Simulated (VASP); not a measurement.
These are PBEsol GGA, VASP's PBE PAW potentials (set 64) (plane waves; VASP) values and carry that method's errors.

A VASP calculation is set up with these files.

**POSCAR**
```
InP
1.0
  0.0000000000   2.7558361076   2.7558361076
  2.7558361076   0.0000000000   2.7558361076
  2.7558361076   2.7558361076   0.0000000000
In P
1 1
Cart
  5.5116722152   5.5116722152   5.5116722152
  1.3779180538   1.3779180538   1.3779180538
```

**INCAR**
```
SYSTEM=InP
PREC=Accurate; ENCUT=500; LREAL=.FALSE.
LASPH=.TRUE.
EDIFF=1E-6; NELM=100; ALGO=Normal
LMAXMIX=4
ISMEAR=0; SIGMA=0.05
GGA=PS
IBRION=2; NSW=40; ISIF=3
EDIFFG=-0.02; PSTRESS=200
LWAVE=.FALSE.; LCHARG=.FALSE.
```

### KPOINTS
```
Automatic mesh
0
Gamma
8 8 8
0 0 0
```

POTCAR, in this order: In_d P (PBE.64 set). Program: vasp_std.

What VASP printed:

### OUTCAR
```
 ion  position               nearest neighbor table
   1  0.000  0.000  0.000-   2 2.39   2 2.39   2 2.39   2 2.39
   2  0.250  0.250  0.250-   1 2.39   1 2.39   1 2.39   1 2.39
  LATTYP: Found a face centered cubic cell.
 ALAT       =     5.5116722152
 Subroutine PRICEL returns:
 Original cell was already a primitive cell.
 Subroutine GETGRP returns: Found 24 space group operations
The static configuration has the point symmetry T_d .
The dynamic configuration has the point symmetry T_d .
 Subroutine INISYM returns: Found 24 space group operations
 Subroutine IBZKPT returns following result:
 Found     29 irreducible k-points:

 Following reciprocal coordinates:
            Coordinates               Weight
  0.000000  0.000000  0.000000      1.000000
  0.125000  0.000000  0.000000      8.000000
  0.250000  0.000000  0.000000      8.000000
  0.375000  0.000000  0.000000      8.000000
  0.500000  0.000000  0.000000      4.000000
  0.125000  0.125000  0.000000      6.000000
  0.250000  0.125000  0.000000     24.000000
  0.375000  0.125000  0.000000     24.000000
  0.500000  0.125000  0.000000     24.000000
...
```

OSZICAR:
```
       N       E                     dE             d eps       ncg     rms          rms(c)
DAV:   1     0.111648828626E+03    0.11165E+03   -0.86131E+03   762   0.160E+03
DAV:   2    -0.170930496814E+01   -0.11336E+03   -0.10982E+03   784   0.332E+02
DAV:   3    -0.901583333805E+01   -0.73065E+01   -0.72618E+01   979   0.913E+01
DAV:   4    -0.920004821259E+01   -0.18421E+00   -0.18407E+00   897   0.146E+01
DAV:   5    -0.920885915785E+01   -0.88109E-02   -0.88106E-02  1100   0.292E+00    0.754E+00
DAV:   6    -0.874943995632E+01    0.45942E+00   -0.75720E-01  1103   0.205E+01    0.432E+00
DAV:   7    -0.869009484502E+01    0.59345E-01   -0.26964E-01  1033   0.620E+00    0.133E+00
DAV:   8    -0.868648755590E+01    0.36073E-02   -0.27525E-02   994   0.260E+00    0.627E-01
DAV:   9    -0.868648450799E+01    0.30479E-05   -0.17379E-03  1076   0.643E-01    0.292E-01
DAV:  10    -0.868653456749E+01   -0.50060E-04   -0.25543E-04  1175   0.319E-01    0.146E-01
DAV:  11    -0.868654964469E+01   -0.15077E-04   -0.13209E-04  1056   0.224E-01    0.109E-01
DAV:  12    -0.868654613056E+01    0.35141E-05   -0.16891E-05   838   0.499E-02    0.171E-02
DAV:  13    -0.868654625857E+01   -0.12801E-06   -0.27350E-06   911   0.122E-02
   1 F= -.34612663E+01 E0= -.34612663E+01  d E =-.346127E+01
```

OUTCAR:
```
------------------------ aborting loop because EDIFF is reached ----------------------------------------
  FORCE on cell =-STRESS in cart. coord.  units (eV):
  Direction    XX          YY          ZZ          XY          YZ          ZX
  --------------------------------------------------------------------------------------
  Total        5.2112698      5.2112698      5.2112698      0.0000000     -0.0000000      0.0000000
  in kB      199.4637522    199.4637522    199.4637522      0.0000000     -0.0000000      0.0000000
  external PRESSURE =      -0.5362478 kB  Pullay stress =     200.0000000 kB
  volume of cell :       41.86
      direct lattice vectors                 reciprocal lattice vectors
     0.000000000  2.755836108  2.755836108    -0.181433141  0.181433141  0.181433141
     2.755836108  0.000000000  2.755836108     0.181433141 -0.181433141  0.181433141
     2.755836108  2.755836108  0.000000000     0.181433141  0.181433141 -0.181433141
  FREE ENERGIE OF THE ION-ELECTRON SYSTEM (eV)
  ---------------------------------------------------
  free  energy   TOTEN  =        -8.6865462586 eV

  energy  without entropy=       -8.6865462586  energy(sigma->0) =       -8.68654626
  enthalpy is  TOTEN    =        -3.4612662613 eV   P V=        5.2252799972

 reached required accuracy - stopping structural energy minimisation
```
(Selected blocks of OUTCAR.)

The compound is InP in the zinc blende structure. It was relaxed first under an external pressure of 20 GPa, where zinc blende is no longer the stable phase: real InP turns to rock salt at lower pressure, and the relaxation keeps the starting structure.
